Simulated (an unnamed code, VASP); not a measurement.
# Cross-check of HfSnS4 (1T-HfS2 under 1T-SnS2, AC) between VASP and the unnamed code, part 2 of 2

Aim: how closely do two programs agree when they are given the same cell, functional and k mesh? Of the first pair: The structure shown is the start of the unnamed-code relaxation below; VASP solves that cell, so the two are compared at the walk's first step.

VASP 6.6.1 and the unnamed code.

So far: Set-up; the unnamed code: relaxation, PBE with D3(BJ).

## (3) VASP: single point, PBE with D3(BJ), start cell, pair 1

Level of this step: PBE with D3(BJ); plane waves and PAW (S, Hf_pv, Sn_d) (VASP).

The same cell, functional, mesh and smearing now go to VASP, with its own data sets.

Lines of VASP's logs that name or quote its potential files are left out.

The input, INCAR:

```
SYSTEM = HfSnS4
PREC = Accurate
ENCUT = 400
EDIFF = 1E-06
NELM = 120
ISMEAR = -1
SIGMA = 0.05
LREAL = .FALSE.
ALGO = Normal
GGA = PE
IVDW = 12
NBANDS = 30
LASPH = .TRUE.
LORBIT = 11
LWAVE = .FALSE.
LCHARG = .FALSE.
ISIF = 2
LDIPOL = .TRUE.
IDIPOL = 3
DIPOL = 0.5 0.5 0.336
LVHAR = .TRUE.
GGA_COMPAT = .FALSE.
EFERMI = MIDGAP
NELMDL = -8
KPAR = 2
```

The input, POSCAR:

```
HfSnS4
1.0
    3.6700000000      0.0000000000      0.0000000000
   -1.8350000000      3.1783130000      0.0000000000
    0.0000000000      0.0000000000     39.8546520000
S Hf Sn
4 1 1
Direct
    0.6666667191      0.3333334382      0.2258205642
    0.3333332809      0.6666665618      0.3064174039
    0.3333332809      0.6666665618      0.3816909253
    0.0000000000      0.0000000000      0.4272355960
    0.0000000000      0.0000000000      0.2661189966
    0.6666667191      0.3333334382      0.4044632732
```

The input, KPOINTS:

```
Automatic mesh
0
Gamma
12 12 1
0 0 0
```

PAW data sets: S, Hf_pv and Sn_d (PBE family, release 64).

Run with:

```bash
$ mpirun -np 2 vasp_std
```

Numbers of over 12 decimals in the logs are rounded to 6 here.

What it wrote:

```text
[banner, memory and clock lines left out]
running    2 mpi-ranks, on    1 nodes
 distrk:  each k-point on    1 cores,    2 groups
 distr:  one band on    1 cores,    1 groups

 POSCAR found type information on POSCAR S HfSn
 POSCAR found :  3 types and       6 ions
 LDA part: xc-table for (Slater+PW92), standard interpolation
 POSCAR, INCAR and KPOINTS ok, starting setup
 FFT: planning ... GRIDC
 FFT: planning ... GRID_SOFT
 FFT: planning ... GRID
 WAVECAR not read
 entering main loop
       N       E                     dE             d eps       ncg     rms          rms(c)
DAV:   1     0.364273675556E+03    0.36427E+03   -0.18095E+04  1404   0.105E+03
DAV:   2     0.154558091376E+02   -0.34882E+03   -0.33918E+03  1530   0.259E+02
DAV:   3    -0.326377801294E+02   -0.48094E+02   -0.47464E+02  1404   0.111E+02
DAV:   4    -0.346026930930E+02   -0.19649E+01   -0.19553E+01  1554   0.260E+01
DAV:   5    -0.346584265395E+02   -0.55733E-01   -0.55701E-01  1652   0.401E+00
DAV:   6    -0.346599202343E+02   -0.14937E-02   -0.14934E-02  1754   0.597E-01
DAV:   7    -0.346599518835E+02   -0.31649E-04   -0.31645E-04  1700   0.772E-02
DAV:   8    -0.346599527946E+02   -0.91110E-06   -0.91110E-06  1402   0.114E-02    0.424E+01
DAV:   9    -0.318530242983E+02    0.28069E+01   -0.75304E+00  1286   0.161E+01    0.313E+01
DAV:  10    -0.318343386369E+02    0.18686E-01   -0.40340E+00  1584   0.119E+01    0.510E+00
DAV:  11    -0.316783785789E+02    0.15596E+00   -0.67301E-01  1546   0.581E+00    0.334E+00
DAV:  12    -0.316639325733E+02    0.14446E-01   -0.11870E-01  1538   0.179E+00    0.111E+00
DAV:  13    -0.316630949412E+02    0.83763E-03   -0.12858E-02  1426   0.777E-01    0.625E-01
DAV:  14    -0.316632402994E+02   -0.14536E-03   -0.26534E-03  1444   0.304E-01    0.476E-01
[...]
DAV:  21    -0.316634606933E+02   -0.39679E-04   -0.15697E-06  1090   0.449E-03    0.377E-03
DAV:  22    -0.316635004522E+02   -0.39759E-04   -0.13473E-06   996   0.317E-03    0.176E-03
DAV:  23    -0.316635056186E+02   -0.51664E-05   -0.19138E-07   914   0.170E-03    0.874E-04
DAV:  24    -0.316635199328E+02   -0.14314E-04   -0.29970E-07   902   0.172E-03    0.179E-03
DAV:  25    -0.316635238711E+02   -0.39383E-05   -0.71908E-08   870   0.107E-03    0.763E-04
DAV:  26    -0.316635269986E+02   -0.31275E-05   -0.62456E-08   864   0.805E-04    0.460E-04
DAV:  27    -0.316635288218E+02   -0.18233E-05   -0.46919E-08   864   0.699E-04    0.290E-04
DAV:  28    -0.316635289682E+02   -0.14638E-06   -0.10422E-08   810   0.459E-04
   1 F= -.33379417E+02 E0= -.33379404E+02  d E =-.265643E-04
```

Hardware: 2 MPI ranks of Intel Xeon Platinum 8375C at 2.90GHz (Ice Lake), shared host.

Parts of OUTCAR (step 3):

```text
ion  position               nearest neighbor table
   1  0.667  0.333  0.226-   5 2.66   5 2.66   5 2.66
   2  0.333  0.667  0.306-   5 2.66   5 2.66   5 2.66
   3  0.333  0.667  0.382-   6 2.31   6 2.31   6 2.31   4 2.79   4 2.79   4 2.79
   4  0.000  0.000  0.427-   6 2.31   6 2.31   6 2.31   3 2.79   3 2.79   3 2.79
   5  0.000  0.000  0.266-   2 2.66   2 2.66   2 2.66   1 2.66   1 2.66   1 2.66
   6  0.667  0.333  0.404-   4 2.31   3 2.31   3 2.31   4 2.31   4 2.31   3 2.31

  LATTYP: Found a hexagonal cell.
 ALAT       =     3.6700000000
 C/A-ratio  =    10.8595782016

 Subroutine GETGRP returns: Found  6 space group operations
 (whereof  6 operations were pure point group operations)

The static configuration has the point symmetry C_3v.

 Found     19 irreducible k-points:

   k-points           NKPTS =     19   k-points in BZ     NKDIM =     19   number of bands    NBANDS=     30

   dimension x,y,z NGX =    24 NGY =   24 NGZ =  270
   dimension x,y,z NGXF=    48 NGYF=   48 NGZF=  540

   ENCUT  =  400.0 eV  29.40 Ry    5.42 a.u.   5.98  5.98 64.99*2*pi/ulx,y,z

   NELECT =      48.0000    total number of electrons

 k-points in reciprocal lattice and weights: Automatic mesh
   0.00000000  0.00000000  0.00000000       0.007
   0.08333333  0.00000000  0.00000000       0.042
   0.16666667  0.00000000  0.00000000       0.042
   0.25000000  0.00000000  0.00000000       0.042
   0.33333333 -0.00000000  0.00000000       0.042
   0.41666667  0.00000000  0.00000000       0.042
   0.50000000  0.00000000  0.00000000       0.021
   0.08333333  0.08333333  0.00000000       0.042
   0.16666667  0.08333333  0.00000000       0.083
[...]
0.33333333  0.25000000  0.00000000       0.083
   0.33333333  0.33333333  0.00000000       0.014

 dipolmoment           0.000000      0.000000     -0.037466 electrons x Angstroem

 average (electrostatic) potential at core
       1 -93.4900       2 -93.6121       3 -94.1083       4 -94.0803       5 -46.0714
       6-110.0372

 E-fermi :  -2.5678

 k-point     1 :       0.0000    0.0000    0.0000
  band No.  band energies     occupation
    ...
     20      -5.1198      2.00000
     21      -4.7939      2.00000
     22      -3.7605      2.00000
     23      -3.1042      1.99996
     24      -3.1042      1.99996
     25      -1.2777      0.00000
     26      -1.0652      0.00000
     27      -1.0652      0.00000
     28      -0.8769      0.00000
     29       0.5433      0.00000
    ...

 k-point     2 :       0.0833    0.0000    0.0000
  band No.  band energies     occupation
    ...
     20      -4.9123      2.00000
     21      -4.3553      2.00000
     22      -3.5873      2.00000
     23      -3.4940      2.00000
     24      -3.2663      2.00000
     25      -1.1117      0.00000
     26      -0.8693      0.00000
     27      -0.8411      0.00000
     28      -0.6808      0.00000
     29       0.5962      0.00000
    ...

 k-point     3 :       0.1667    0.0000    0.0000
  band No.  band energies     occupation
    ...
     20      -4.5108      2.00000
     21      -4.3423      2.00000
     22      -4.0554      2.00000
     23      -3.5828      2.00000
     24      -3.1661      1.99999
     25      -1.3458      0.00000
     26      -0.4530      0.00000
     27      -0.3527      0.00000
     28      -0.2834      0.00000
     29       0.6564      0.00000
    ...

 Edisp (eV)   -1.71589

  Total      15.68935    15.68934     7.16966     0.00000     0.00000     0.00000
  in kB      54.07215    54.07214    24.70969     0.00000     0.00000     0.00000
  external pressure =       44.28 kB  Pullay stress =        0.00 kB

  energy-cutoff  :      400.00
  volume of cell :      464.88
      direct lattice vectors                 reciprocal lattice vectors
     3.670000000  0.000000000  0.000000000     0.272479564  0.157316161  0.000000000
    -1.835000000  3.178313000  0.000000000     0.000000000  0.314632322  0.000000000
     0.000000000  0.000000000 39.854652000     0.000000000  0.000000000  0.025091174

 POSITION                                       TOTAL-FORCE (eV/Angst)
 -----------------------------------------------------------------------------------
      1.83500      1.05944      9.00000         0.000000      0.000000      1.915048
      0.00000      2.11888     12.21216        -0.000000      0.000000     -2.286092
      0.00000      2.11888     15.21216         0.000000     -0.000000     -6.000991
      0.00000      0.00000     17.02733         0.000000      0.000000      6.487691
      0.00000      0.00000     10.60608         0.000000      0.000000     -0.107154
      1.83500      1.05944     16.11974        -0.000000      0.000000     -0.008502
 -----------------------------------------------------------------------------------
    total drift:                                0.000000      0.000038     -0.000471

  FREE ENERGIE OF THE ION-ELECTRON SYSTEM (eV)
  ---------------------------------------------------
  free  energy   TOTEN  =       -33.3794174414 eV

  energy  without entropy=      -33.3793908771  energy(sigma->0) =      -33.37940416

 vacuum level on the upper side and lower side of the slab         2.719         3.300

 total charge
# of ion       s       p       d       tot
------------------------------------------
    1        1.347   2.352   0.000   3.700
    2        1.352   2.357   0.000   3.709
    3        1.365   2.547   0.000   3.912
    4        1.362   2.549   0.000   3.911
    5        0.290   6.421   1.304   8.015
    6        1.029   1.445  10.402  12.876
--------------------------------------------------
tot          6.745  17.673  11.706  36.123

[... 3 further parts left out ...]
```

## (4) Side by side

Known differences besides the potentials themselves: the unnamed code cuts the interaction across the vacuum, VASP repeats the sheet with a dipole correction (LDIPOL); the data sets hold 64 valence electrons in the unnamed code (on its default PAW (the set named soft_2) files) and 48 in VASP; the cutoff is 420 eV in the unnamed code and 400 eV in VASP. Total energies have different zeros and are not compared.

Forces (eV/Å; atoms numbered as in POSCAR):

| atom | unnamed code x, y, z | VASP x, y, z |
| --- | --- | --- |
| S1 | 0.000, 0.000, 1.853 | 0.000, 0.000, 1.915 |
| S2 | 0.000, 0.000, -2.223 | 0.000, 0.000, -2.286 |
| S3 | 0.000, 0.000, -6.030 | 0.000, 0.000, -6.001 |
| S4 | 0.000, 0.000, 6.514 | 0.000, 0.000, 6.488 |
| Hf5 | 0.000, 0.000, -0.106 | 0.000, 0.000, -0.107 |
| Sn6 | 0.000, 0.000, -0.009 | 0.000, 0.000, -0.009 |

The forces differ by 23 meV/Å r.m.s., which is 1.0 % of the r.m.s. force of 2.199 eV/Å (both taken over all components). Where the cell holds vacuum, a pressure given here is an average over it and none of the material.

## (5) the unnamed code: relaxation, PBE with D3(BJ)

This run makes the geometry at which the two programs are then compared.

The structure compared here is the end of the unnamed-code relaxation.

This is the run of step 2 again, met here at its other cell.

## (6) VASP: single point, PBE with D3(BJ), relaxed cell, pair 2

The same cell, functional, mesh and smearing now go to VASP, with its own data sets.

INCAR: that of step 3 with these lines changed.

```diff
@@ -19,3 +19,3 @@
 IDIPOL = 3
-DIPOL = 0.5 0.5 0.336
+DIPOL = 0.5 0.5 0.335
 LVHAR = .TRUE.
```

The input, POSCAR:

```
HfSnS4
1.0
    3.6374412198      0.0000000000      0.0000000000
   -1.8187206099      3.1501165011      0.0000000000
    0.0000000000      0.0000000000     39.8546520645
S Hf Sn
4 1 1
Direct
    0.6666666667      0.3333333333      0.2182500126
    0.3333333333      0.6666666667      0.2907534636
    0.3333333333      0.6666666667      0.3786126992
    0.0000000000      0.0000000000      0.4535310825
    0.0000000000      0.0000000000      0.2545395554
    0.6666666667      0.3333333333      0.4160599331
```

KPOINTS is that of step 3.

Run with:

```bash
$ mpirun -np 2 vasp_std
```

What it wrote:

```text
[... set-up lines as in an earlier step ...]
 entering main loop
       N       E                     dE             d eps       ncg     rms          rms(c)
DAV:   1     0.352949341364E+03    0.35295E+03   -0.18034E+04  1412   0.105E+03
DAV:   2     0.937285180973E+01   -0.34358E+03   -0.33417E+03  1568   0.255E+02
DAV:   3    -0.365065568980E+02   -0.45879E+02   -0.45501E+02  1360   0.106E+02
DAV:   4    -0.383819939475E+02   -0.18754E+01   -0.18663E+01  1456   0.259E+01
[...]
DAV:  28    -0.360872645861E+02   -0.19767E-05   -0.43091E-08   852   0.874E-04    0.472E-04
DAV:  29    -0.360872660989E+02   -0.15128E-05   -0.48278E-08   852   0.845E-04    0.163E-03
DAV:  30    -0.360872664078E+02   -0.30883E-06   -0.89848E-09   834   0.561E-04
   1 F= -.37661546E+02 E0= -.37661546E+02  d E =-.473007E-06
```

Hardware: 2 MPI ranks of Intel Xeon Platinum 8375C at 2.90GHz (Ice Lake), shared host.

From OUTCAR (step 6):

```text
 Edisp (eV)   -1.57428

  Total      -0.33384    -0.33384    -0.23996     0.00000    -0.00000    -0.00000
  in kB      -1.17125    -1.17125    -0.84189     0.00000    -0.00000    -0.00000
  external pressure =       -1.06 kB  Pullay stress =        0.00 kB

 POSITION                                       TOTAL-FORCE (eV/Angst)
 -----------------------------------------------------------------------------------
      1.81872      1.05004      8.69828         0.000000     -0.000000      0.062468
     -0.00000      2.10008     11.58788        -0.000000      0.000000     -0.064575
     -0.00000      2.10008     15.08948         0.000000     -0.000000      0.007224
      0.00000      0.00000     18.07532        -0.000000     -0.000000     -0.004786
      0.00000      0.00000     10.14459        -0.000000     -0.000000     -0.000185
      1.81872      1.05004     16.58192        -0.000000     -0.000000     -0.000146
 -----------------------------------------------------------------------------------
    total drift:                                0.000000      0.000000      0.000090

  FREE ENERGIE OF THE ION-ELECTRON SYSTEM (eV)
  ---------------------------------------------------
  free  energy   TOTEN  =       -37.6615464003 eV

  energy  without entropy=      -37.6615459273  energy(sigma->0) =      -37.66154616

[... 1 part as in an earlier step ...]

[... 2 further parts left out ...]
[key lines of the parts left out:]
E-fermi :  -2.7134
```

## (7) Differences

What differs besides the data sets and the points named for the pairs above, as far as they apply: the data sets hold 64 valence electrons in the unnamed code (on its default PAW (the set named soft_2) files) and 48 in VASP. Total energies have different zeros and are not compared.

Both answers:

| quantity | unnamed code | VASP | difference |
| --- | --- | --- | --- |
| gap on the k mesh (eV) | 1.134 | 1.159 | -0.025 |

Forces (eV/Å; atoms numbered as in POSCAR):

| atom | unnamed code x, y, z | VASP x, y, z |
| --- | --- | --- |
| S1 | 0.000, 0.000, -0.001 | 0.000, 0.000, 0.062 |
| S2 | 0.000, 0.000, -0.001 | 0.000, 0.000, -0.065 |
| S3 | 0.000, 0.000, 0.001 | 0.000, 0.000, 0.007 |
| S4 | 0.000, 0.000, 0.001 | 0.000, 0.000, -0.005 |
| Hf5 | 0.000, 0.000, 0.000 | 0.000, 0.000, 0.000 |
| Sn6 | 0.000, 0.000, 0.000 | 0.000, 0.000, 0.000 |

The forces differ by 21 meV/Å r.m.s., where the r.m.s. force is 0.000 eV/Å in the unnamed code and 0.021 eV/Å in VASP: the atoms lie near their places of rest in the unnamed code, so a percentage would say little (all taken over all components). A gap on the mesh is an upper bound, since the band edges may lie between its points; neither run holds spin-orbit coupling, which can move the band edges of a compound of Hf. Where the cell holds vacuum, a pressure given here is an average over it and none of the material.

## (8) Outcome

- r.m.s. force difference (single point, PBE with D3(BJ), start cell, pair 1): 1.0 % of the r.m.s. force
- r.m.s. force difference (single point, PBE with D3(BJ), relaxed cell, pair 2): 21 meV/Å

What this shows: The r.m.s. force difference is 21 meV/Å (single point, PBE with D3(BJ), relaxed cell, pair 2), beyond the 12 meV/Å picked in this series as the mark of a large difference. The data sets hold unlike numbers of valence electrons (64 in the unnamed code and 48 in VASP), so part of the differences may come from the potentials. What causes the difference of the single point, PBE with D3(BJ), relaxed cell, pair 2 pair stays open here. Such differences can come from data sets, numerical settings and the points named under the comparisons, not from the functional's error against experiment.

[Lines on the potential files, build, host, timing and source positions are cut from VASP's logs without a mark.]

[Logs are printed without paths, hosts, clocks, repeated set-up lines and the standing remarks that a program may print on its own settings, such as how far it seeks lower states.]

[Hosts, paths, dates, database ids (printed as entryN), source tags and the programs' standing remarks are cut or masked in the printed files.]

[VASP runs that did not converge can be left out without a line of their own.]
